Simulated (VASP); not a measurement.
OSZICAR of a VASP run on FeS$_{2}$ (pyrite):

### OSZICAR
```
       N       E                     dE             d eps       ncg     rms          rms(c)
DAV:   1     0.541233570804E+03    0.54123E+03   -0.20635E+04 12984   0.489E+02
DAV:   2    -0.706978381843E+02   -0.61193E+03   -0.52742E+03 13440   0.163E+02
DAV:   3    -0.147509502294E+03   -0.76812E+02   -0.69929E+02 14536   0.597E+01
DAV:   4    -0.149989065333E+03   -0.24796E+01   -0.24543E+01 15352   0.112E+01
DAV:   5    -0.150018804412E+03   -0.29739E-01   -0.29727E-01 15280   0.128E+00    0.437E+01
DAV:   6    -0.163077240949E+03   -0.13058E+02   -0.22207E+01 16904   0.566E+01    0.592E+01
DAV:   7    -0.126225247787E+03    0.36852E+02   -0.17519E+01 17896   0.513E+01    0.134E+01
DAV:   8    -0.127262294938E+03   -0.10370E+01   -0.12120E+00 16736   0.544E+00    0.867E+00
DAV:   9    -0.127558993125E+03   -0.29670E+00   -0.39364E-01 17360   0.343E+00    0.151E+00
DAV:  10    -0.127598034449E+03   -0.39041E-01   -0.65936E-02 14424   0.805E-01    0.868E-01
DAV:  11    -0.127604596281E+03   -0.65618E-02   -0.16084E-02 14208   0.406E-01    0.602E-01
DAV:  12    -0.127617597363E+03   -0.13001E-01   -0.66908E-03 14800   0.382E-01    0.752E-02
DAV:  13    -0.127620644987E+03   -0.30476E-02   -0.17816E-03 13656   0.137E-01    0.637E-02
DAV:  14    -0.127621303203E+03   -0.65822E-03   -0.32438E-04 14696   0.756E-02    0.646E-02
DAV:  15    -0.127621317346E+03   -0.14144E-04   -0.26823E-05 15896   0.235E-02    0.292E-02
DAV:  16    -0.127621340761E+03   -0.23414E-04   -0.13618E-05 13784   0.135E-02    0.103E-02
DAV:  17    -0.127621343074E+03   -0.23132E-05   -0.15617E-06 13776   0.498E-03    0.272E-03
DAV:  18    -0.127621342833E+03    0.24109E-06   -0.23384E-07 14512   0.156E-03    0.714E-04
DAV:  19    -0.127621343014E+03   -0.18118E-06   -0.11943E-07 12680   0.993E-04    0.101E-03
DAV:  20    -0.127621343124E+03   -0.11011E-06   -0.13372E-08  7800   0.552E-04    0.564E-04
DAV:  21    -0.127621343176E+03   -0.52414E-07   -0.34000E-09  7544   0.173E-04
   1 F= -.12762134E+03 E0= -.12762134E+03  d E =-.170518E-13
 imaginary and real dielectric function
```

Which electronic solver shows in the log?

It is blocked Davidson (ALGO = Normal, or the opening steps of other solvers). The INCAR had ALGO = Normal.

How was spin treated?

Without spin polarisation: there is no mag entry.

Can the final energy be trusted as converged?

The calculation finished and met its thresholds. It stopped with EDIFF = 1E-7, NELM = 100 (r2SCAN meta-GGA, plane waves, VASP's PBE PAW potentials (set 64)).

The compound is FeS2 in the pyrite structure. It was relaxed first. The run is not spin-polarised, so no magnetic state was tried.
